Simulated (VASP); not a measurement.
Enthalpies of AgI started in several structure types, each of which keeps its space group, in meV/atom over the zinc blende form. Computed with PBE GGA, VASP's PBE PAW potentials (set 64) (plane waves; VASP).

```
P (GPa)  zinc blende  wurtzite
-------  -----------  --------
0                  0         1
5                  0         1
10                 0        -6
20                 0      -102
```

**Question.** Which of these forms has the lower enthalpy at each pressure, as far as the table can tell?

**Answer.** At 0 and 5 GPa the two are tied to about 1 meV/atom. At 10 and 20 GPa the cell started as wurtzite is lower, but it is no longer ordinary wurtzite: it keeps the space group while its c axis grows from about 7.3 Å at 5 GPa to 8.4 Å at 20 GPa and its a axis shrinks. So this is no transition to true wurtzite. The lattice is static, and rocksalt, the form that AgI takes under modest pressure, isn't compared here, so the table doesn't give the stable phase under pressure.

Structures that changed their space group on the way, and pressures that one of them lacks, are left out.
